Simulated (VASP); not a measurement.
These are PBE GGA, VASP's PBE PAW potentials (set 64) (plane waves; VASP) values and carry that method's errors.

A VASP calculation is set up with these files.

### KPOINTS
```
K-points
0
Gamma
  1 1 1
0 0 0
```

POSCAR:
```
Mg33O32
1
    8.4869590160     0.0000000000     0.0000000000
    0.0000000000     8.4869590160    -0.0000000000
   -0.0000000000    -0.0000000000     8.4869590160
Mg O
33 32
Direct
  0.5000000000   0.0000000000   0.0000000000
  0.7500000000   0.2500000000   0.0000000000
  0.7500000000   0.0000000000   0.2500000000
  0.0000000000   0.0000000000   0.0000000000
  0.2500000000   0.2500000000   0.0000000000
  0.5000000000   0.5000000000   0.0000000000
  0.7500000000   0.7500000000   0.0000000000
  0.2500000000   0.0000000000   0.2500000000
  0.4971150000   0.2448860000   0.2550740000
  0.7500000000   0.5000000000   0.2500000000
  0.5000000000   0.0000000000   0.5000000000
  0.7500000000   0.2500000000   0.5000000000
  0.7500000000   0.0000000000   0.7500000000
  0.0000000000   0.5000000000   0.0000000000
  0.2500000000   0.7500000000   0.0000000000
  0.0000000000   0.2500000000   0.2500000000
  0.2463090000   0.5026630000   0.2513950000
  0.5000000000   0.7500000000   0.2500000000
  0.0000000000   0.0000000000   0.5000000000
  0.2547160000   0.2490520000   0.5006190000
  0.4993690000   0.4967270000   0.5045810000
  0.7500000000   0.7500000000   0.5000000000
  0.2500000000   0.0000000000   0.7500000000
  0.5000000000   0.2500000000   0.7500000000
  0.7500000000   0.5000000000   0.7500000000
  0.0000000000   0.7500000000   0.2500000000
  0.0000000000   0.5000000000   0.5000000000
  0.2500000000   0.7500000000   0.5000000000
  0.0000000000   0.2500000000   0.7500000000
  0.2500000000   0.5000000000   0.7500000000
  0.5000000000   0.7500000000   0.7500000000
  0.0000000000   0.7500000000   0.7500000000
  0.3764540000   0.3782920000   0.3755190000
  0.7500000000   0.2500000000   0.2500000000
  0.0000000000   0.5000000000   0.2500000000
  0.0000000000   0.2500000000   0.5000000000
  0.2475420000   0.2473510000   0.2521160000
  0.4986660000   0.4980460000   0.2501570000
  0.7500000000   0.7500000000   0.2500000000
  0.0000000000   0.0000000000   0.2500000000
  0.4949630000   0.2444420000   0.4958720000
  0.7500000000   0.5000000000   0.5000000000
  0.0000000000   0.7500000000   0.5000000000
  0.7500000000   0.2500000000   0.7500000000
  0.0000000000   0.5000000000   0.7500000000
  0.0000000000   0.2500000000   0.0000000000
  0.2500000000   0.7500000000   0.2500000000
  0.5000000000   0.0000000000   0.2500000000
  0.2513970000   0.4972140000   0.5020760000
  0.5000000000   0.7500000000   0.5000000000
  0.7500000000   0.0000000000   0.5000000000
  0.2500000000   0.2500000000   0.7500000000
  0.5000000000   0.5000000000   0.7500000000
  0.7500000000   0.7500000000   0.7500000000
  0.0000000000   0.0000000000   0.7500000000
  0.5000000000   0.2500000000   0.0000000000
  0.7500000000   0.5000000000   0.0000000000
  0.0000000000   0.7500000000   0.0000000000
  0.2500000000   0.0000000000   0.5000000000
  0.2500000000   0.7500000000   0.7500000000
  0.5000000000   0.0000000000   0.7500000000
  0.2500000000   0.5000000000   0.0000000000
  0.5000000000   0.7500000000   0.0000000000
  0.7500000000   0.0000000000   0.0000000000
  0.2500000000   0.0000000000   0.0000000000
```

**INCAR**
```
SYSTEM  =  Mg33O32
LWAVE  =  .FALSE.
ISMEAR  =  0
ENCUT  =  400
GGA  =  PE
NELM  =  100
NSW  =  60   # most ionic steps
LREAL  =  Auto   # projection in real space or not
PREC  =  Normal
NELMIN  =  4
NELECT  =  260.0
SIGMA  =  0.05   # width (eV)
LCHARG  =  .FALSE.
ALGO  =  Fast
ISIF  =  2
EDIFF  =  1E-5   # SCF stop (eV)
LASPH  =  .TRUE.   # aspherical one-centre terms
IBRION  =  2   # conjugate gradients
ISYM  =  0
EDIFFG  =  -0.03   # ionic stop
```

POTCAR, in this order: Mg O (PBE.64 set). Program: vasp_gam.

What VASP printed:

File OSZICAR:
```
...
RMM:   4    -0.355590419293E+03    0.15072E-01   -0.10819E-01   326   0.752E-01    0.289E-01
RMM:   5    -0.355589096247E+03    0.13230E-02   -0.85215E-03   327   0.212E-01    0.147E-01
RMM:   6    -0.355589219706E+03   -0.12346E-03   -0.77752E-03   326   0.176E-01    0.109E-01
RMM:   7    -0.355589000662E+03    0.21904E-03   -0.11607E-03   327   0.700E-02    0.406E-02
RMM:   8    -0.355589070721E+03   -0.70060E-04   -0.70631E-04   322   0.565E-02    0.452E-02
RMM:   9    -0.355589022100E+03    0.48621E-04   -0.14917E-04   308   0.261E-02    0.940E-03
RMM:  10    -0.355589026027E+03   -0.39265E-05   -0.61375E-05   268   0.154E-02
  14 F= -.35558903E+03 E0= -.35558903E+03  d E =-.537655E+00
       N       E                     dE             d eps       ncg     rms          rms(c)
DAV:   1    -0.355654925520E+03   -0.65903E-01   -0.15081E+01   364   0.111E+01    0.571E-01
RMM:   2    -0.355682785991E+03   -0.27860E-01   -0.31677E-01   326   0.150E+00    0.259E-01
RMM:   3    -0.355681979776E+03    0.80622E-03   -0.16755E-02   327   0.371E-01    0.179E-01
RMM:   4    -0.355680897791E+03    0.10820E-02   -0.54906E-03   327   0.177E-01    0.436E-02
RMM:   5    -0.355680905079E+03   -0.72874E-05   -0.49090E-04   328   0.527E-02    0.199E-02
RMM:   6    -0.355680915837E+03   -0.10759E-04   -0.12063E-04   301   0.226E-02    0.113E-02
RMM:   7    -0.355680916597E+03   -0.75984E-06   -0.28319E-05   223   0.101E-02
  15 F= -.35568092E+03 E0= -.35568092E+03  d E =-.918906E-01
       N       E                     dE             d eps       ncg     rms          rms(c)
DAV:   1    -0.355681211514E+03   -0.29568E-03   -0.27655E+01   334   0.150E+01    0.779E-01
RMM:   2    -0.355732621647E+03   -0.51410E-01   -0.58735E-01   326   0.204E+00    0.353E-01
RMM:   3    -0.355731105280E+03    0.15164E-02   -0.30996E-02   327   0.507E-01    0.247E-01
RMM:   4    -0.355729070997E+03    0.20343E-02   -0.10374E-02   327   0.244E-01    0.634E-02
RMM:   5    -0.355729065570E+03    0.54268E-05   -0.88398E-04   327   0.721E-02    0.282E-02
RMM:   6    -0.355729088635E+03   -0.23065E-04   -0.26744E-04   323   0.327E-02    0.165E-02
RMM:   7    -0.355729088497E+03    0.13800E-06   -0.54426E-05   243   0.144E-02
  16 F= -.35572909E+03 E0= -.35572909E+03  d E =-.140062E+00
       N       E                     dE             d eps       ncg     rms          rms(c)
DAV:   1    -0.355752361454E+03   -0.23273E-01   -0.84680E+00   380   0.833E+00    0.404E-01
RMM:   2    -0.355767417741E+03   -0.15056E-01   -0.17131E-01   326   0.110E+00    0.179E-01
RMM:   3    -0.355767067556E+03    0.35019E-03   -0.92814E-03   327   0.274E-01    0.128E-01
RMM:   4    -0.355766509476E+03    0.55808E-03   -0.31398E-03   327   0.131E-01    0.315E-02
RMM:   5    -0.355766517004E+03   -0.75286E-05   -0.27515E-04   327   0.396E-02    0.169E-02
RMM:   6    -0.355766524138E+03   -0.71336E-05   -0.93838E-05   300   0.197E-02
  17 F= -.35576652E+03 E0= -.35576652E+03  d E =-.374356E-01
       N       E                     dE             d eps       ncg     rms          rms(c)
DAV:   1    -0.355767437871E+03   -0.92087E-03   -0.63900E+00   350   0.724E+00    0.355E-01
RMM:   2    -0.355778922556E+03   -0.11485E-01   -0.13058E-01   326   0.960E-01    0.157E-01
RMM:   3    -0.355778667181E+03    0.25537E-03   -0.70636E-03   327   0.239E-01    0.112E-01
RMM:   4    -0.355778244875E+03    0.42231E-03   -0.23480E-03   327   0.114E-01    0.268E-02
RMM:   5    -0.355778251641E+03   -0.67660E-05   -0.20765E-04   323   0.343E-02    0.137E-02
RMM:   6    -0.355778257177E+03   -0.55363E-05   -0.60958E-05   266   0.159E-02
  18 F= -.35577826E+03 E0= -.35577826E+03  d E =-.491687E-01
       N       E                     dE             d eps       ncg     rms          rms(c)
DAV:   1    -0.355786640083E+03   -0.83884E-02   -0.24260E+00   356   0.445E+00    0.227E-01
RMM:   2    -0.355791100696E+03   -0.44606E-02   -0.51007E-02   326   0.597E-01    0.100E-01
RMM:   3    -0.355791007400E+03    0.93296E-04   -0.27494E-03   327   0.149E-01    0.711E-02
RMM:   4    -0.355790842992E+03    0.16441E-03   -0.95913E-04   327   0.729E-02    0.181E-02
RMM:   5    -0.355790843575E+03   -0.58326E-06   -0.93255E-05   304   0.224E-02
  19 F= -.35579084E+03 E0= -.35579084E+03  d E =-.125864E-01
       N       E                     dE             d eps       ncg     rms          rms(c)
DAV:   1    -0.355791203426E+03   -0.36043E-03   -0.12748E+00   366   0.323E+00    0.164E-01
RMM:   2    -0.355793558989E+03   -0.23556E-02   -0.26767E-02   326   0.432E-01    0.726E-02
RMM:   3    -0.355793515342E+03    0.43647E-04   -0.14490E-03   327   0.108E-01    0.517E-02
RMM:   4    -0.355793431388E+03    0.83953E-04   -0.50361E-04   327   0.528E-02    0.134E-02
RMM:   5    -0.355793431600E+03   -0.21138E-06   -0.50506E-05   250   0.163E-02
  20 F= -.35579343E+03 E0= -.35579343E+03  d E =-.151744E-01
       N       E                     dE             d eps       ncg     rms          rms(c)
DAV:   1    -0.355795804579E+03   -0.23732E-02   -0.88480E-01   342   0.270E+00    0.137E-01
RMM:   2    -0.355797416460E+03   -0.16119E-02   -0.18231E-02   326   0.359E-01    0.577E-02
RMM:   3    -0.355797397183E+03    0.19277E-04   -0.98773E-04   327   0.892E-02    0.411E-02
RMM:   4    -0.355797349113E+03    0.48070E-04   -0.30092E-04   327   0.412E-02    0.100E-02
RMM:   5    -0.355797350297E+03   -0.11845E-05   -0.31324E-05   226   0.130E-02
  21 F= -.35579735E+03 E0= -.35579735E+03  d E =-.391870E-02
       N       E                     dE             d eps       ncg     rms          rms(c)
DAV:   1    -0.355797462028E+03   -0.11292E-03   -0.27457E-01   372   0.150E+00    0.758E-02
RMM:   2    -0.355797961280E+03   -0.49925E-03   -0.56180E-03   326   0.199E-01    0.324E-02
RMM:   3    -0.355797955610E+03    0.56700E-05   -0.30616E-04   327   0.498E-02    0.230E-02
RMM:   4    -0.355797941214E+03    0.14396E-04   -0.94637E-05   306   0.230E-02    0.576E-03
RMM:   5    -0.355797941568E+03   -0.35415E-06   -0.97988E-06   199   0.724E-03
  22 F= -.35579794E+03 E0= -.35579794E+03  d E =-.450997E-02
       N       E                     dE             d eps       ncg     rms          rms(c)
DAV:   1    -0.355798878476E+03   -0.93726E-03   -0.41783E-01   350   0.188E+00    0.938E-02
RMM:   2    -0.355799613173E+03   -0.73470E-03   -0.85785E-03   326   0.252E-01    0.403E-02
RMM:   3    -0.355799590043E+03    0.23130E-04   -0.45172E-04   326   0.621E-02    0.286E-02
RMM:   4    -0.355799561929E+03    0.28114E-04   -0.16428E-04   323   0.299E-02    0.668E-03
RMM:   5    -0.355799562546E+03   -0.61744E-06   -0.16374E-05   203   0.931E-03
  23 F= -.35579956E+03 E0= -.35579956E+03  d E =-.162098E-02
       N       E                     dE             d eps       ncg     rms          rms(c)
DAV:   1    -0.355799581635E+03   -0.19706E-04   -0.12296E-01   380   0.102E+00    0.505E-02
RMM:   2    -0.355799800325E+03   -0.21869E-03   -0.25291E-03   326   0.136E-01    0.222E-02
RMM:   3    -0.355799794070E+03    0.62554E-05   -0.13501E-04   326   0.338E-02    0.158E-02
RMM:   4    -0.355799785889E+03    0.81811E-05   -0.48457E-05   292   0.162E-02
  24 F= -.35579979E+03 E0= -.35579979E+03  d E =-.184432E-02
       N       E                     dE             d eps       ncg     rms          rms(c)
DAV:   1    -0.355799920196E+03   -0.12613E-03   -0.22254E-01   358   0.137E+00    0.676E-02
RMM:   2    -0.355800309922E+03   -0.38973E-03   -0.45139E-03   326   0.182E-01    0.302E-02
RMM:   3    -0.355800295283E+03    0.14639E-04   -0.23800E-04   327   0.448E-02    0.210E-02
RMM:   4    -0.355800279174E+03    0.16109E-04   -0.88086E-05   305   0.218E-02    0.526E-03
RMM:   5    -0.355800279284E+03   -0.10974E-06   -0.78482E-06   197   0.667E-03
  25 F= -.35580028E+03 E0= -.35580028E+03  d E =-.493395E-03
```

OUTCAR:
```
------------------------ aborting loop because EDIFF is reached ----------------------------------------
  FORCE on cell =-STRESS in cart. coord.  units (eV):
  Direction    XX          YY          ZZ          XY          YZ          ZX
  --------------------------------------------------------------------------------------
  Total       50.5870523     43.9897285     50.5956858      0.2160963      0.2663318      0.4640179
  in kB      132.5847705    115.2936927    132.6073982      0.5663718      0.6980352      1.2161553
  external PRESSURE =     126.8286205 kB  Pullay stress =       0.0000000 kB
  volume of cell :      611.30
      direct lattice vectors                 reciprocal lattice vectors
     8.486959016  0.000000000  0.000000000     0.117827834  0.000000000  0.000000000
     0.000000000  8.486959016  0.000000000     0.000000000  0.117827834  0.000000000
     0.000000000  0.000000000  8.486959016     0.000000000  0.000000000  0.117827834
  FREE ENERGIE OF THE ION-ELECTRON SYSTEM (eV)
  ---------------------------------------------------
  free  energy   TOTEN  =      -355.8002792836 eV

  energy  without entropy=     -355.8002792836  energy(sigma->0) =     -355.80027928

 reached required accuracy - stopping structural energy minimisation
```
(Selected blocks of OUTCAR.)

### CONTCAR
```
Mg33O32
   1.00000000000000
     8.4869590160000001    0.0000000000000000    0.0000000000000000
     0.0000000000000000    8.4869590160000001    0.0000000000000000
     0.0000000000000000    0.0000000000000000    8.4869590160000001
  Mg              O
    33    32
Direct
     0.5001671824602968    0.9953855225022099    0.9988456945573644
     0.7532276455264034    0.2472591059149105    0.9968177530044436
     0.7512249538196565    0.9953224124414846    0.2499210523488105
     0.9993671709155022    0.0001764180788896    0.9997543162108284
     0.2508344795622918    0.2483362599917423    0.0011197676326877
     0.5033030618912336    0.4962007343477651    0.9947494711518260
     0.7491343333187419    0.7490478707677468    0.0010645199495456
     0.2495189640116416    0.0035988585362606    0.2498716067198239
     0.5230399533971007    0.2269782253862735    0.2263740963943438
     0.7546498478637804    0.4961293861155927    0.2468046754940744
     0.5001959991452596    0.0043665805397604    0.5005449353585325
     0.7486538164189219    0.2484358201588035    0.4991751627089714
     0.7504214278433879    0.0003454673324753    0.7508370061898579
     0.9925475956684755    0.4985076513420797    0.9928919161290183
     0.2482188773985158    0.7603177649093464    0.9906510237456987
     0.0009845332319603    0.2483437031321239    0.2510826318613951
     0.2115643678134854    0.5444196986440663    0.2118614390368456
     0.4929544087424497    0.7349976940796197    0.2572498915106036
     0.9985466284560568    0.9954206881701213    0.5006261312162746
     0.2261410982432647    0.2271349350985344    0.5233279673840616
     0.5388627781967124    0.5473855236322586    0.5392166956216493
     0.7597527138873309    0.7611146765174567    0.5019800627470880
     0.2495192547605793    0.9953235782756586    0.7515172281948191
     0.4989367113650237    0.2484245536268419    0.7488246937976136
     0.7571523700093374    0.4983100552893810    0.7575112172956510
     0.9902610684147479    0.7602787996956681    0.2485816678708144
     0.9945092253757311    0.4962179677996134    0.5036246994483287
     0.2569296535120310    0.7350136129511753    0.4932454720921901
     0.9963537564562002    0.2472058355374867    0.7536688838330132
     0.2464703371799936    0.4961461171827913    0.7549060965783290
     0.5015910316437524    0.7610644692803019    0.7601337450713751
     0.0007076450655746    0.7489773416917993    0.7494860395980761
     0.3760072834451539    0.4152116671069336    0.3760741960925529
     0.7589933674806243    0.2411572800013119    0.2485737096383860
     0.9913401929567879    0.5020003002971749    0.2471090268180073
     0.9903495053645970    0.2410843812172621    0.5017521198605708
     0.2535787924651260    0.2527075209015401    0.2538695068020989
     0.5311514190116454    0.4629192071544355    0.2178521351213305
     0.7469900756498902    0.7475527826399380    0.2523071981565640
     0.9980932702501327    0.0025110790351246    0.2502737014471438
     0.4961618415764201    0.2512786040134102    0.4964615588495778
     0.7581712911259865    0.5020594815296127    0.5033573120741947
     0.0027984488807586    0.7476084290150982    0.4981768007961837
     0.7487220935653675    0.2498136879122705    0.7490738127892789
     0.9952869800702563    0.4990436544799280    0.7545926687596513
     0.0010336641295179    0.2497671272284063    0.0013639452249695
     0.2312337553949033    0.7721754926467039    0.2316553876241478
     0.5000933024391505    0.9929427379886990    0.2497364089367142
     0.2177642934690612    0.4631921226492537    0.5312936162269358
     0.5189292866920651    0.7740474529207249    0.5193380317886624
     0.7519437716151164    0.0028954700000796    0.5001432718140212
     0.2482761451135988    0.2411875932111310    0.7592183164454371
     0.5030320507622417    0.5020508552046397    0.7584768970860687
     0.7516632920675091    0.7493177901388518    0.7520526424291504
     0.0000059502062038    0.9974225754967583    0.7501917137681733
     0.5014096025264587    0.2410603493503255    0.9905603509204443
     0.7543098136644538    0.4991129391175060    0.9956097446091932
     0.9980102275279334    0.7492909810371461    0.9983902501043598
     0.2494057858268907    0.9930564704347471    0.5004419295365509
     0.2519560547813781    0.7475373439320244    0.7473602800624712
     0.4997639198967745    0.0028699125823071    0.7522493640874004
     0.2467770823285152    0.5020243113779129    0.9916139430631982
     0.4978317374696205    0.7476121280243002    0.0031745828784291
     0.7497845521044179    0.9974566880891974    0.0003912834608107
     0.2499192585460043    0.0025172542950106    0.9984057319733718
```

At this cut-off the stress carries a Pulay error, which pulls relaxed volumes low. The cell is charged, with a uniform compensating background, and the printed energy and pressure are not corrected for it. The supercell is sampled at Γ alone, which is coarse: total energies, pressure and levels can be off, energies of defects by several tenths of an eV.

The cell is a supercell with a defect, built from MgO (rock salt): Mg_i, charge -2. Interstitial Mg is a donor that normally gives up its electrons, so this negative charge is a hypothetical state: the added electrons may fill conduction-band states of the host rather than a level bound to the defect. The run is not spin-polarised, so no state with unpaired spins was tried.
